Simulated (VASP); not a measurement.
# SbBr in VASP: single point with PBE

Aim: the single point of SbBr with PBE.

All numbers are computed with VASP 6.6.1; they aren't measurements. Logs are shortened: lines on timing, memory, paths and dates and some standing lists are left out, and cuts for length are marked.

## Step 1: The cell of the first run

The cell holds a slab with vacuum, 4 atoms: a = 5.246 Å, b = 5.246 Å, c = 18.330 Å, α = 90.00°, β = 90.00°, γ = 120.00°.

## Step 2: Single point, PBE, non-collinear spin, zero start, spin-orbit coupling

Contents of INCAR:

```
SYSTEM = SbBr
PREC     = Accurate       ! precision mode
ENCUT    = 520            ! plane-wave cutoff, eV
EDIFF    = 1E-7           ! SCF threshold, eV
ISMEAR   = -1             ! smearing method
SIGMA    = 0.05           ! smearing width, eV
LREAL    = .FALSE.        ! projectors in reciprocal space
LASPH    = .TRUE.         ! aspherical terms in the spheres
NELM     = 150            ! most SCF steps
ALGO     = Normal         ! electronic algorithm
ISIF     = 2              ! what is computed and relaxed
LWAVE    = .FALSE.        ! write WAVECAR
LCHARG   = .TRUE.         ! write CHGCAR
MAGMOM   = 0 0 0 0 0 0 0 0 0 0 0 0 ! initial moments
LORBIT   = 11             ! projections on sites
LSORBIT  = .TRUE.         ! spin-orbit coupling
GGA_COMPAT= .FALSE.      
LORBMOM  = .TRUE.       
GGA      = PE             ! functional
LVHAR    = .TRUE.       
NBANDS   = 38             ! bands
```

Contents of KPOINTS:

```
Automatic mesh
0
G
  5 5 1
  0 0 0
```

Contents of POSCAR:

```
SbBr
1.0
    5.2460866799      0.0000000000      0.0000000000
   -2.6230433399      4.5432443352      0.0000000000
    0.0000000000      0.0000000000     18.3300000000
Sb Br
2 2
Direct
    0.3333333333      0.6666666667      0.4977885143
    0.6666666667      0.3333333333      0.5022114857
    0.3333333333      0.6666666667      0.6378018871
    0.6666666667      0.3333333333      0.3621981129
```

Potentials or basis: VASP PAW PBE potentials, release 64 (Sb, Br).

Run with:

```console
cat potpaw_PBE.64/Sb/POTCAR potpaw_PBE.64/Br/POTCAR > POTCAR
mpirun -np 1 vasp_ncl > vasp.out
```

OUTCAR:

```text
SYSTEM = SbBr
   PREC = Accurate
   ENCUT = 520
   EDIFF = 1E-7
   ISMEAR = -1
   LREAL = .FALSE.
   LASPH = .TRUE.
   NELM = 150
   ISIF = 2
   LORBIT = 11
   LSORBIT = .TRUE.
   GGA = PE

 ion  position               nearest neighbor table
   1  0.333  0.667  0.498-   3 2.57   2 3.03   2 3.03   2 3.03
   2  0.667  0.333  0.502-   4 2.57   1 3.03   1 3.03   1 3.03
   3  0.333  0.667  0.638-   1 2.57
   4  0.667  0.333  0.362-   2 2.57

  LATTYP: Found a hexagonal cell.
 ALAT       =     5.2460866799
 C/A-ratio  =     3.4940330037

  Lattice vectors:

 A1 = (   5.2460866799,   0.0000000000,   0.0000000000)
 A2 = (  -2.6230433399,   4.5432443352,   0.0000000000)
 A3 = (   0.0000000000,   0.0000000000,  18.3300000000)

Analysis of symmetry for initial positions (statically):
=====================================================================
 Subroutine PRICEL returns:
 Original cell was already a primitive cell.

 Routine SETGRP: Setting up the symmetry group for a
 hexagonal supercell.

 Subroutine GETGRP returns: Found 12 space group operations
 (whereof 12 operations were pure point group operations)
 out of a pool of 24 trial point group operations.

The static configuration has the point symmetry D_3d.

Analysis of symmetry for dynamics (positions and initial velocities):
=====================================================================
 Subroutine PRICEL returns:
 Original cell was already a primitive cell.

 Routine SETGRP: Setting up the symmetry group for a
 hexagonal supercell.

 Subroutine GETGRP returns: Found 12 space group operations
 (whereof 12 operations were pure point group operations)
 out of a pool of 24 trial point group operations.

The dynamic configuration has the point symmetry D_3d.

Analysis of structural, dynamic, and magnetic symmetry:
=====================================================================
 Subroutine PRICEL returns:
 Original cell was already a primitive cell.

 Routine SETGRP: Setting up the symmetry group for a
 hexagonal supercell.

 Subroutine GETGRP returns: Found 12 space group operations
 (whereof 12 operations were pure point group operations)
 out of a pool of 24 trial point group operations.

The overall configuration has the point symmetry D_3d.

 Subroutine INISYM returns: Found 12 space group operations
 (whereof 12 operations are pure point group operations),
 and found     1 'primitive' translations

----------------------------------------------------------------------------------------

                                     Primitive cell

  volume of cell :     436.8819

  direct lattice vectors                    reciprocal lattice vectors
     5.246086680  0.000000000  0.000000000     0.190618276  0.110053513  0.000000000
    -2.623043340  4.543244335  0.000000000     0.000000000  0.220107026  0.000000000
     0.000000000  0.000000000 18.330000000     0.000000000  0.000000000  0.054555374

  length of vectors
     5.246086680  5.246086680 18.330000000     0.220107026  0.220107026  0.054555374

  position of ions in fractional coordinates (direct lattice)
     0.333333333  0.666666667  0.497788514
     0.666666667  0.333333333  0.502211486
     0.333333333  0.666666667  0.637801887
     0.666666667  0.333333333  0.362198113

  ion indices of the primitive-cell ions
   primitive index   ion index
                 1           1
                 2           2
                 3           3
                 4           4

----------------------------------------------------------------------------------------

 KPOINTS: Automatic mesh

Automatic generation of k-mesh.
 Grid dimensions read from file:
 generate k-points for:    5    5    1

 Generating k-lattice:

  Cartesian coordinates                     Fractional coordinates (reciprocal lattice)
     0.038123655  0.022010703  0.000000000     0.200000000 -0.000000000  0.000000000
     0.000000000  0.044021405  0.000000000     0.000000000  0.200000000  0.000000000
[... 86 lines left out ...]
  ---------------------------------------------------
  free energy    TOTEN  =       -12.95217033 eV

  energy without entropy =      -12.95216992  energy(sigma->0) =      -12.95217013

 E-fermi :  -2.2798     XC(G=0):  -3.3170

 val. band max:       -2.9991780135   @ k =   0.4000   0.2000   0.0000
 cond. band min:      -1.6344483442   @ k =   0.0000   0.0000   0.0000
 fundamental gap:      1.3647296694
 Fermi energy:        -2.2797968699

 k-point     1 :       0.0000    0.0000    0.0000
  band No.  band energies     occupation
      1     -17.6403      1.00000
      2     -17.6403      1.00000
      3     -17.5143      1.00000
      4     -17.5143      1.00000
      5     -13.2512      1.00000
      6     -13.2512      1.00000
[... 184 lines left out ...]
     35       2.9594      0.00000
     36       2.9594      0.00000
 [bands above 36 left out]

------------------------ aborting loop because EDIFF is reached ----------------------------------------

  FORCE on cell =-STRESS in cart. coord.  units (eV):
  Direction    XX          YY          ZZ          XY          YZ          ZX
  --------------------------------------------------------------------------------------
  -------------------------------------------------------------------------------------
  Total        0.0258952      0.0258952      0.1416129      0.0000000      0.0000000      0.0000000
  in kB        0.0949655      0.0949655      0.5193370      0.0000000      0.0000000      0.0000000
  external PRESSURE =       0.2364227 kB  Pullay stress =       0.0000000 kB

 VOLUME and BASIS-vectors are now :
 -----------------------------------------------------------------------------
  energy-cutoff  :      520.00
  volume of cell :      436.88
      direct lattice vectors                 reciprocal lattice vectors
     5.246086680  0.000000000  0.000000000     0.190618276  0.110053513  0.000000000
    -2.623043340  4.543244335  0.000000000     0.000000000  0.220107026  0.000000000
     0.000000000  0.000000000 18.330000000     0.000000000  0.000000000  0.054555374

 POSITION                                       TOTAL-FORCE (eV/Angst)
 -----------------------------------------------------------------------------------
     -0.00000      3.02883      9.12446         0.000000      0.000000     -0.027359
      2.62304      1.51441      9.20554         0.000000     -0.000000      0.027359
     -0.00000      3.02883     11.69091        -0.000000      0.000000      0.028463
      2.62304      1.51441      6.63909         0.000000      0.000000     -0.028463
 -----------------------------------------------------------------------------------
    total drift:                                0.000000      0.000000      0.000000

  FREE ENERGIE OF THE ION-ELECTRON SYSTEM (eV)
  ---------------------------------------------------
  free  energy   TOTEN  =       -12.9521703337 eV

  energy  without entropy=      -12.9521699237  energy(sigma->0) =      -12.95217013

 orbital moment (x)

 # of ion     p       d       tot
 ----------------------------------------
  1        -0.000   0.000  -0.000
  2        -0.000  -0.000  -0.000
  3         0.000  -0.000  -0.000
  4         0.000  -0.000  -0.000
 ----------------------------------------
           -0.000  -0.000  -0.000

 orbital moment (y)

 # of ion     p       d       tot
 ----------------------------------------
  1         0.000  -0.000   0.000
  2        -0.000  -0.000  -0.000
  3        -0.000   0.000  -0.000
  4        -0.000  -0.000  -0.000
 ----------------------------------------
           -0.000  -0.000  -0.000

 orbital moment (z)

 # of ion     p       d       tot
 ----------------------------------------
  1         0.000   0.000   0.000
  2         0.000   0.000   0.000
  3         0.000  -0.000  -0.000
  4         0.000  -0.000  -0.000
 ----------------------------------------
            0.000   0.000   0.000

 Spin-Orbit-Coupling matrix elements

 Ion:    1  E_soc:     -0.1412898
 l=   1
     0.0000000    -0.0203418    -0.0295166
    -0.0203418     0.0000000    -0.0203418
    -0.0295166    -0.0203418     0.0000000
 l=   2
     0.0000000    -0.0000204     0.0000000    -0.0000204    -0.0000408
    -0.0000204     0.0000000    -0.0001625     0.0000028    -0.0000204
     0.0000000    -0.0001625     0.0000000    -0.0001625     0.0000000
    -0.0000204     0.0000028    -0.0001625     0.0000000    -0.0000204
    -0.0000408    -0.0000204     0.0000000    -0.0000204     0.0000000
 l=   3
     0.0000000     0.0000000     0.0000000     0.0000000     0.0000000     0.0000000     0.0000000
     0.0000000     0.0000000     0.0000000     0.0000000     0.0000000     0.0000000     0.0000000
     0.0000000     0.0000000     0.0000000     0.0000000     0.0000000     0.0000000     0.0000000
     0.0000000     0.0000000     0.0000000     0.0000000     0.0000000     0.0000000     0.0000000
[... 49 lines left out ...]
 l=   2
     0.0000000    -0.0000002     0.0000000    -0.0000002     0.0000004
    -0.0000002     0.0000000     0.0000089    -0.0000019    -0.0000002
     0.0000000     0.0000089     0.0000000     0.0000089     0.0000000
    -0.0000002    -0.0000019     0.0000089     0.0000000    -0.0000002
     0.0000004    -0.0000002     0.0000000    -0.0000002     0.0000000
 l=   3
     0.0000000     0.0000000     0.0000000     0.0000000     0.0000000     0.0000000     0.0000000
     0.0000000     0.0000000     0.0000000     0.0000000     0.0000000     0.0000000     0.0000000
     0.0000000     0.0000000     0.0000000     0.0000000     0.0000000     0.0000000     0.0000000
     0.0000000     0.0000000     0.0000000     0.0000000     0.0000000     0.0000000     0.0000000
     0.0000000     0.0000000     0.0000000     0.0000000     0.0000000     0.0000000     0.0000000
     0.0000000     0.0000000     0.0000000     0.0000000     0.0000000     0.0000000     0.0000000
     0.0000000     0.0000000     0.0000000     0.0000000     0.0000000     0.0000000     0.0000000

 total charge

# of ion       s       p       d       tot
------------------------------------------
    1        1.241   1.069   0.037   2.346
    2        1.241   1.069   0.037   2.346
    3        1.619   3.199   0.016   4.834
    4        1.619   3.199   0.016   4.834
--------------------------------------------------
tot          5.720   8.536   0.105  14.361

 magnetization (x)

# of ion       s       p       d       tot
------------------------------------------
    1       -0.000   0.000   0.000   0.000
    2       -0.000   0.000   0.000   0.000
    3        0.000   0.000  -0.000  -0.000
    4        0.000   0.000  -0.000  -0.000
--------------------------------------------------
tot         -0.000   0.000  -0.000   0.000

 magnetization (y)

# of ion       s       p       d       tot
------------------------------------------
    1        0.000   0.000   0.000   0.000
    2        0.000   0.000   0.000   0.000
    3        0.000   0.000   0.000   0.000
    4        0.000   0.000   0.000   0.000
--------------------------------------------------
tot          0.000   0.000   0.000   0.000

 magnetization (z)

# of ion       s       p       d       tot
------------------------------------------
    1        0.000   0.000   0.000   0.000
    2        0.000   0.000   0.000   0.000
    3        0.000   0.000   0.000   0.000
    4        0.000   0.000   0.000   0.000
--------------------------------------------------
tot          0.000   0.000   0.000   0.000
```

Wall time 6 min (1 thread of AMD EPYC 7R13 (Zen 3), shared host); peak memory 1.3 GiB.

Results:

```yaml
Free_energy: -12.9522 eV
Largest_force: 0.028 eV/Å
Net_moment: 0.00 μB per cell
Valence_electrons_inside_the_program's_atomic_spheres: Sb 2.35; Br 4.83
```

Forces on the atoms (eV/Å):
```
Sb   0.000  0.000 -0.027
Sb   0.000  0.000  0.027
Br   0.000  0.000  0.028
Br   0.000  0.000 -0.028
```

Moments on the atoms (μB; x, y, z):
```
Sb  0.00 0.00 0.00
Sb  0.00 0.00 0.00
Br  0.00 0.00 0.00
Br  0.00 0.00 0.00
```
